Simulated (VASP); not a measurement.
**YCuAs2: formation energy of a point defect**

Wanted: what a point defect costs in YCuAs2 and how the lattice relaxes round it. The start is a cell from a database of measured crystal structures.

Calculated with VASP 6.6.1; LDA; plane waves and PAW (Y_sv, As, Cu), in the first sound run; inputs show where later runs differ.

## Step 1: The host crystal

It takes space group P4/nmm (No. 129, tetragonal). Conventional cell: a = 3.888 Å, b = 3.888 Å, c = 9.881 Å, α = 90.00°, β = 90.00°, γ = 90.00°. Y has 8 As at 2.93 to 3.05 Å and 4 Cu at 3.24 Å nearest. As has 4 Cu at 2.51 Å and 4 Y at 2.93 Å nearest. Nearest to As lie 4 As at 2.75 Å and 4 Y at 3.05 Å. Cu has 4 As at 2.51 Å and 4 Cu at 2.75 Å and 4 Y at 3.24 Å nearest. Farther neighbours are not listed.

As a file:

```cif
data_structure
_symmetry_space_group_name_H-M 'P4/nmm:1'
_symmetry_Int_Tables_number 129
_cell_length_a 3.8880
_cell_length_b 3.8880
_cell_length_c 9.8810
_cell_angle_alpha 90.000
_cell_angle_beta 90.000
_cell_angle_gamma 90.000
_cell_volume 149.37
loop_
_atom_site_label
_atom_site_type_symbol
_atom_site_symmetry_multiplicity
_atom_site_Wyckoff_symbol
_atom_site_fract_x
_atom_site_fract_y
_atom_site_fract_z
_atom_site_occupancy
Y1 Y 2 c 0.00000 0.50000 0.76243 1
As1 As 2 c 0.50000 0.00000 0.66086 1
As2 As 2 a 0.50000 0.50000 0.00000 1
Cu1 Cu 2 b 0.50000 0.50000 0.50000 1
```

## Step 2: Relaxing the host crystal

First cell and atoms are relaxed at a raised cutoff, so that later runs start from this functional's own cell.

Input file INCAR:

```
SYSTEM = YCuAs2
PREC = Accurate
ENCUT = 390
EDIFF = 1E-06
NELM = 120
ISMEAR = 0
SIGMA = 0.05
LREAL = .FALSE.
ALGO = Normal
GGA = CA
NBANDS = 40
LORBIT = 11
LWAVE = .FALSE.
LCHARG = .FALSE.
KPAR = 4
IBRION = 2
NSW = 40
ISIF = 3
EDIFFG = -0.02
POTIM = 0.4
```

Input file POSCAR:

```
YCuAs2
1.0
    3.8880000000      0.0000000000      0.0000000000
    0.0000000000      3.8880000000      0.0000000000
    0.0000000000      0.0000000000      9.8810000000
Y As Cu
2 4 2
Direct
    0.0000000000      0.5000000000      0.7624300000
    0.5000000000      0.0000000000      0.2375700000
    0.5000000000      0.0000000000      0.6608600000
    0.0000000000      0.5000000000      0.3391400000
    0.5000000000      0.5000000000      0.0000000000
    0.0000000000      0.0000000000      0.0000000000
    0.5000000000      0.5000000000      0.5000000000
    0.0000000000      0.0000000000      0.5000000000
```

Input file KPOINTS:

```
Automatic mesh
0
Gamma
5 5 2
0 0 0
```

PAW data sets: Y_sv, As and Cu (LDA family, release 64).

Command:

```bash
> mpirun -np 4 vasp_std
```

Output:

```text
[banner, memory and clock lines left out]
running    4 mpi-ranks, on    1 nodes
 distrk:  each k-point on    1 cores,    4 groups
 distr:  one band on    1 cores,    1 groups

 POSCAR found type information on POSCAR Y AsCu
 POSCAR found :  3 types and       8 ions
 LDA part: xc-table for (Slater(with rela. corr.)+CA(PZ))
 , standard interpolation
 POSCAR, INCAR and KPOINTS ok, starting setup
 FFT: planning ... GRIDC
 FFT: planning ... GRID_SOFT
 FFT: planning ... GRID
 WAVECAR not read
 entering main loop
       N       E                     dE             d eps       ncg     rms          rms(c)
DAV:   1     0.480488016970E+03    0.48049E+03   -0.23159E+04   960   0.142E+03
DAV:   2    -0.428929820026E+00   -0.48092E+03   -0.46088E+03  1000   0.386E+02
DAV:   3    -0.519686072523E+02   -0.51540E+02   -0.49105E+02  1464   0.126E+02
DAV:   4    -0.560894874511E+02   -0.41209E+01   -0.40844E+01  1688   0.299E+01
DAV:   5    -0.562637365437E+02   -0.17425E+00   -0.17409E+00  1480   0.521E+00    0.446E+01
DAV:   6    -0.595834267739E+02   -0.33197E+01   -0.94590E+01  1328   0.175E+02    0.273E+01
DAV:   7    -0.516615787974E+02    0.79218E+01   -0.46429E+01  1448   0.106E+02    0.186E+01
DAV:   8    -0.530333494981E+02   -0.13718E+01   -0.84740E+00  1600   0.273E+01    0.102E+01
DAV:   9    -0.518604638896E+02    0.11729E+01   -0.62995E+00  1504   0.512E+01    0.291E+00
DAV:  10    -0.518787207127E+02   -0.18257E-01   -0.95821E-01  1416   0.203E+01    0.149E+00
DAV:  11    -0.518432854125E+02    0.35435E-01   -0.14870E-01  1688   0.610E+00    0.579E-01
DAV:  12    -0.518421955933E+02    0.10898E-02   -0.38153E-02  1472   0.230E+00    0.285E-01
DAV:  13    -0.518412245465E+02    0.97105E-03   -0.46795E-03  1136   0.307E-01    0.227E-01
DAV:  14    -0.518406499497E+02    0.57460E-03   -0.52286E-04  1608   0.113E-01    0.180E-01
DAV:  15    -0.518396551433E+02    0.99481E-03   -0.22410E-03  1352   0.378E-01    0.819E-02
DAV:  16    -0.518396314478E+02    0.23696E-04   -0.34800E-04  1344   0.874E-02    0.658E-02
DAV:  17    -0.518396193114E+02    0.12136E-04   -0.22301E-05  1392   0.292E-02    0.550E-02
DAV:  18    -0.518395759943E+02    0.43317E-04   -0.52353E-05  1352   0.467E-02    0.156E-02
DAV:  19    -0.518395757094E+02    0.28493E-06   -0.61975E-06  1320   0.164E-02
   1 F= -.51839576E+02 E0= -.51837311E+02  d E =-.518396E+02
 curvature:   0.00 expect dE= 0.000E+00 dE for cont linesearch  0.000E+00
 trial: gam= 0.00000 g(F)=  0.169E-01 g(S)=  0.393E+00 ort = 0.000E+00 (trialstep = 0.100E+01)
 search vector abs. value=  0.410E+00
 bond charge predicted
       N       E                     dE             d eps       ncg     rms          rms(c)
DAV:   1    -0.564941775148E+02   -0.46546E+01   -0.67505E+01  1160   0.118E+02    0.221E+01
DAV:   2    -0.593017566322E+02   -0.28076E+01   -0.82564E+01  1352   0.185E+02    0.145E+01
DAV:   3    -0.520958844139E+02    0.72059E+01   -0.25809E+01  1432   0.858E+01    0.444E+00
DAV:   4    -0.520141469987E+02    0.81737E-01   -0.53486E+00  1696   0.296E+01    0.338E+00
DAV:   5    -0.519627561349E+02    0.51391E-01   -0.11719E+00  1744   0.111E+01    0.294E+00
DAV:   6    -0.519932694050E+02   -0.30513E-01   -0.60606E-02  1640   0.389E+00    0.318E+00
DAV:   7    -0.520076037456E+02   -0.14334E-01   -0.15077E-02  1712   0.111E+00    0.266E+00
DAV:   8    -0.519737438503E+02    0.33860E-01   -0.17216E-01  1480   0.100E+01    0.753E-01
DAV:   9    -0.519743005361E+02   -0.55669E-03   -0.27307E-02  1504   0.119E+00    0.932E-01
DAV:  10    -0.519742454977E+02    0.55038E-04   -0.11450E-03  1768   0.359E-01    0.105E+00
DAV:  11    -0.519740901718E+02    0.15533E-03   -0.48528E-04  1376   0.131E-01    0.735E-01
DAV:  12    -0.519745828540E+02   -0.49268E-03   -0.46653E-03  1704   0.946E-01    0.815E-01
DAV:  13    -0.519742225446E+02    0.36031E-03   -0.10177E-03  1616   0.402E-01    0.811E-01
DAV:  14    -0.519741224860E+02    0.10006E-03   -0.82258E-05  1432   0.621E-02    0.698E-01
DAV:  15    -0.519742170289E+02   -0.94543E-04   -0.16487E-05  1576   0.516E-02    0.761E-01
DAV:  16    -0.519737645455E+02    0.45248E-03   -0.10381E-03  1624   0.418E-01    0.594E-02
DAV:  17    -0.519737833439E+02   -0.18798E-04   -0.28101E-04  1640   0.113E-01    0.114E-01
DAV:  18    -0.519737842586E+02   -0.91466E-06   -0.94532E-06  1368   0.125E-02
   2 F= -.51973784E+02 E0= -.51971622E+02  d E =-.134209E+00
[...]
3 F= -.51993683E+02 E0= -.51991538E+02  d E =-.154107E+00
[...]
4 F= -.51993655E+02 E0= -.51991513E+02  d E =-.154080E+00
[...]
5 F= -.52001278E+02 E0= -.51999586E+02  d E =-.762299E-02
[...]
6 F= -.52003713E+02 E0= -.52002451E+02  d E =-.100579E-01
[...]
7 F= -.52003716E+02 E0= -.52002439E+02  d E =-.100605E-01
 curvature:  -0.91 expect dE=-0.288E-03 dE for cont linesearch -0.306E-07
 trial: gam=-0.00036 g(F)=  0.796E-04 g(S)=  0.237E-03 ort = 0.192E-04 (trialstep = 0.113E+01)
 search vector abs. value=  0.317E-03
 bond charge predicted
       N       E                     dE             d eps       ncg     rms          rms(c)
DAV:   1    -0.520066241888E+02   -0.29082E-02   -0.56427E-02  1112   0.353E+00    0.507E-01
DAV:   2    -0.520060669935E+02    0.55720E-03   -0.31536E-02  1336   0.417E+00    0.285E-01
DAV:   3    -0.520040274250E+02    0.20396E-02   -0.97539E-03  1288   0.251E+00    0.129E-01
DAV:   4    -0.520038406722E+02    0.18675E-03   -0.10856E-03  1648   0.314E-01    0.624E-02
DAV:   5    -0.520038318862E+02    0.87860E-05   -0.99193E-05  1704   0.105E-01    0.536E-02
DAV:   6    -0.520038364546E+02   -0.45685E-05   -0.19407E-05  1680   0.254E-02    0.202E-02
DAV:   7    -0.520038340462E+02    0.24085E-05   -0.11068E-05  1472   0.740E-02    0.664E-03
DAV:   8    -0.520038344501E+02   -0.40392E-06   -0.38062E-06  1056   0.181E-02
   8 F= -.52003834E+02 E0= -.52002545E+02  d E =-.118704E-03
 trial-energy change:   -0.000119  1 .order   -0.000098   -0.000358    0.000162
 step:   0.8300(harm=  0.7765)  dis= 0.00099  next Energy=   -52.003856 (dE=-0.140E-03)
 reached required accuracy - stopping structural energy minimisation
```

The job ended after 3 min (4 MPI ranks of AMD EPYC 7R43, shared host; peak memory 0.74 GiB).

The logs omit lines about the potential files and the build; timing stands in the text.

From OUTCAR (step 2):

```text
ion  position               nearest neighbor table
   1  0.000  0.500  0.762-   3 2.93   3 2.93   3 2.93   3 2.93   6 3.05   6 3.05   5 3.05   5 3.05
                             7 3.24   8 3.24   7 3.24   8 3.24
   2  0.500  0.000  0.238-   4 2.93   4 2.93   4 2.93   4 2.93   5 3.05   6 3.05   6 3.05   5 3.05
                             7 3.24   8 3.24   8 3.24   7 3.24
   3  0.500  0.000  0.661-   7 2.51   8 2.51   7 2.51   8 2.51   1 2.93   1 2.93   1 2.93   1 2.93

  LATTYP: Found a simple tetragonal cell.
 ALAT       =     3.8880000000
 C/A-ratio  =     2.5414094650

 Subroutine GETGRP returns: Found 16 space group operations
 (whereof  8 operations were pure point group operations)

The static configuration has the point symmetry D_2d.
 The point group associated with its full space group is D_4h.

 Found     12 irreducible k-points:

   k-points           NKPTS =     12   k-points in BZ     NKDIM =     12   number of bands    NBANDS=     40

   dimension x,y,z NGX =    28 NGY =   28 NGZ =   64
   dimension x,y,z NGXF=    56 NGYF=   56 NGZF=  128

   ENCUT  =  390.0 eV  28.66 Ry    5.35 a.u.   6.26  6.26 15.91*2*pi/ulx,y,z

   NELECT =      64.0000    total number of electrons

 k-points in reciprocal lattice and weights: Automatic mesh
   0.00000000  0.00000000  0.00000000       0.020
   0.20000000  0.00000000  0.00000000       0.080
   0.40000000  0.00000000  0.00000000       0.080
   0.20000000  0.20000000  0.00000000       0.080
   0.40000000  0.20000000  0.00000000       0.160
   0.40000000  0.40000000  0.00000000       0.080
   0.00000000  0.00000000  0.50000000       0.020
   0.20000000  0.00000000  0.50000000       0.080
   0.40000000  0.00000000  0.50000000       0.080
   0.20000000  0.20000000  0.50000000       0.080
   0.40000000  0.20000000  0.50000000       0.160
   0.40000000  0.40000000  0.50000000       0.080

 average (electrostatic) potential at core
       1 -33.8575       2 -33.8575       3 -51.3850       4 -51.3850       5 -51.5282
       6 -51.5282       7 -66.0780       8 -66.0780

 E-fermi :   6.2203

 k-point     1 :       0.0000    0.0000    0.0000
  band No.  band energies     occupation
    ...
     26       4.0763      2.00000
     27       4.3546      2.00000
     28       4.3546      2.00000
     29       4.8425      2.00000
     30       5.2897      2.00000
     31       6.6376      0.00000
     32       6.7650      0.00000
     33       6.7650      0.00000
     34       8.8184      0.00000
     35       8.9800      0.00000
    ...

 k-point     2 :       0.2000    0.0000    0.0000
  band No.  band energies     occupation
    ...
     28       4.4254      2.00000
     29       4.8303      2.00000
     30       5.7951      2.00000
     31       5.9253      2.00000
     32       6.1785      1.76306
     33       7.4274      0.00000
     34       8.1009      0.00000
     35       8.2644      0.00000
     36       8.6720      0.00000
     37       9.0651      0.00000
    ...

 k-point     3 :       0.4000    0.0000    0.0000
  band No.  band energies     occupation
    ...
     28       4.6749      2.00000
     29       5.0061      2.00000
     30       5.1717      2.00000
     31       5.3154      2.00000
     32       5.4341      2.00000
     33       6.3440      0.00047
     34       6.8276      0.00000
     35       8.0738      0.00000
     36       8.9481      0.00000
     37       9.0244      0.00000
    ...

  Total       -0.1037142     -0.1037142     -0.1136900      0.0000000      0.0000000      0.0000000
  in kB       -1.1738214     -1.1738214     -1.2867259      0.0000000      0.0000000      0.0000000
  external PRESSURE =      -1.2114563 kB  Pullay stress =       0.0000000 kB

  energy-cutoff  :      390.00
  volume of cell :      141.56
      direct lattice vectors                 reciprocal lattice vectors
     3.845518758 -0.000000000 -0.000000000     0.260042939  0.000000000  0.000000000
     0.000000000  3.845518758  0.000000000     0.000000000  0.260042939 -0.000000000
    -0.000000000  0.000000000  9.572756972     0.000000000  0.000000000  0.104463114

 POSITION                                       TOTAL-FORCE (eV/Angst)
 -----------------------------------------------------------------------------------
     -0.00000      1.92276      7.31081         0.000000     -0.000000     -0.017846
      1.92276      0.00000      2.26195        -0.000000      0.000000      0.017846
      1.92276      0.00000      6.30570         0.000000     -0.000000     -0.015443
     -0.00000      1.92276      3.26706        -0.000000      0.000000      0.015443
      1.92276      1.92276      0.00000        -0.000000     -0.000000      0.000000
      3.84552      0.00000      0.00000        -0.000000     -0.000000      0.000000
      1.92276      1.92276      4.78638        -0.000000      0.000000      0.000000
      3.84552      0.00000      4.78638         0.000000     -0.000000      0.000000
 -----------------------------------------------------------------------------------
    total drift:                                0.000000     -0.000000      0.000000

  FREE ENERGIE OF THE ION-ELECTRON SYSTEM (eV)
  ---------------------------------------------------
  free  energy   TOTEN  =       -52.0038344501 eV

  energy  without entropy=      -52.0012555732  energy(sigma->0) =      -52.00254501

 reached required accuracy - stopping structural energy minimisation

 total charge
# of ion       s       p       d       f       tot
--------------------------------------------------
    1        2.170   6.371   1.138   0.054   9.733
    2        2.170   6.371   1.138   0.054   9.733
    3        1.204   1.630   0.051   0.000   2.886
    4        1.204   1.630   0.051   0.000   2.886
    5        1.275   1.470   0.046   0.000   2.791
    6        1.275   1.470   0.046   0.000   2.791
    7        0.422   0.445   9.206   0.000  10.073
    8        0.422   0.445   9.206   0.000  10.073
--------------------------------------------------
tot         10.140  19.833  20.885   0.108  50.966

[... 3 further parts left out ...]
```

CONTCAR:

```
YCuAs2
   1.00000000000000
     3.8455187580053432   -0.0000000000000000   -0.0000000000000000
     0.0000000000000000    3.8455187580053432    0.0000000000000000
    -0.0000000000000000    0.0000000000000000    9.5727569724975226
  Y               As              Cu
     2     4     2
Direct
     0.0000000000000000    0.5000000000000000    0.7637100676514388
     0.5000000000000000    0.0000000000000000    0.2362899323485612
     0.5000000000000000    0.0000000000000000    0.6587125562581794
     0.0000000000000000    0.5000000000000000    0.3412874437418206
     0.5000000000000000    0.5000000000000000    0.0000000000000000
     1.0000000000000000    0.0000000000000000    0.0000000000000000
     0.5000000000000000    0.5000000000000000    0.5000000000000000
     1.0000000000000000    0.0000000000000000    0.5000000000000000
```

The k-mesh is coarse for a metal. The run keeps the 16 symmetry operations of its start, so it cannot find a distortion of lower symmetry.

Relaxation path:

| step | energy less that of the first step (eV) | largest force (eV/Å) | pressure (GPa) | volume (Å³) |
| --- | --- | --- | --- | --- |
| 1 | 0.0000 | 0.4201 | -5.53 | 149.37 |
| 2 | -0.1342 | 0.0665 | 2.51 | 138.49 |
| 3 | -0.1541 | 0.1134 | 0.17 | 141.27 |
| 4 | -0.1541 | 0.1063 | 0.23 | 141.11 |
| 5 | -0.1617 | 0.0582 | 0.22 | 141.19 |
| 6 | -0.1641 | 0.0340 | 0.03 | 141.27 |
| 7 | -0.1641 | 0.0309 | 0.14 | 141.27 |
| 8 | -0.1643 | 0.0178 | -0.12 | 141.56 |

| conventional cell, symmetrised | before | after | change |
| --- | --- | --- | --- |
| a (Å) | 3.888 | 3.846 | -1.1 % |
| b (Å) | 3.888 | 3.846 | -1.1 % |
| c (Å) | 9.881 | 9.573 | -3.1 % |
| volume (Å³/atom) | 18.67 | 17.70 | -5.2 % |

The atoms that moved most (Å, as changes of fractional coordinates times the final cell):

| atom | dx | dy | dz | length |
| --- | --- | --- | --- | --- |
| As4 | 0.000 | 0.000 | 0.021 | 0.021 |
| As3 | 0.000 | 0.000 | -0.021 | 0.021 |
| Y2 | 0.000 | 0.000 | -0.012 | 0.012 |
| Y1 | 0.000 | 0.000 | 0.012 | 0.012 |

Final coordinates:

```xyz
8
Lattice="3.8455 0.0000 0.0000 0.0000 3.8455 0.0000 0.0000 0.0000 9.5728" Properties=species:S:1:pos:R:3 pbc="T T T"
Y     0.0000    1.9228    7.3108
Y     1.9228    0.0000    2.2619
As    1.9228    0.0000    6.3057
As    0.0000    1.9228    3.2671
As    1.9228    1.9228    0.0000
As    0.0000    0.0000    0.0000
Cu    1.9228    1.9228    4.7864
Cu    0.0000    0.0000    4.7864
```

This step gave:

```
electronic cycles                               : 81
electrons                                       : 64
free energy (TOTEN)                             : -52.0038 eV
energy at zero smearing                         : -52.0025 eV
Fermi energy                                    : 6.220 eV
labelled metallic, from the levels on this mesh : yes
```

The run ended after 8 ionic steps, 0.164 eV below its first step, once forces and stress met EDIFFG = -0.02.

(Continued in part 2 of 4.)

[Lines on the potential files, build, host, timing and source positions are cut from VASP's logs without a mark.]

[Logs are printed without paths, hosts, clocks, repeated set-up lines and the standing remarks that a program may print on its own settings, such as how far it seeks lower states.]

[Hosts, paths, dates, database ids (printed as entryN), source tags and the programs' standing remarks are cut or masked in the printed files.]

[In band tables of VASP the shares of atoms and orbitals are scaled to a sum of 1 inside the atoms' spheres.]

[Runs that stopped without an error message from VASP are left out.]
